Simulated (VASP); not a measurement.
Given:

```
ZrO2
1.0
    0.00000     2.59590     2.59590
    2.59590     0.00000     2.59590
    2.59590     2.59590     0.00000
Zr O
1 2
Cartesian
  0.12000   0.05000   0.00000
  1.29795   1.29795   1.29795
  3.89385   3.89385   3.89385
```

Method: PBE GGA, VASP's PBE PAW potentials (set 64) (plane waves; VASP). Settings: 520 eV cut-off, 6×6×6 Γ-centred mesh, Gaussian smearing of 0.050 eV, potentials Zr_sv O.

Q: The ions are relaxed. Which structure does the run end with?

A: 
```
ZrO2
1.0
    0.00000     2.59590     2.59590
    2.59590     0.00000     2.59590
    2.59590     2.59590     0.00000
Zr O
1 2
Direct
  0.99572   0.00428   0.01071
  0.24543   0.25463   0.26099
  0.74537   0.75457   0.76104
```
Space group Fm-3m (225), at a tolerance of 0.03 Å.

Q: How much energy does the relaxation gain?

A: The energy (σ→0) changes by -7.7 meV/atom, in 6 ionic steps.

The compound is ZrO2 in the fluorite structure, the high-temperature cubic form, which is unstable at 0 K; the monoclinic form is the stable one. In the starting cell atoms are displaced from their ideal sites. This run relaxes the ions in a fixed cell. Symmetry was kept, so distortions that lower it aren't found.
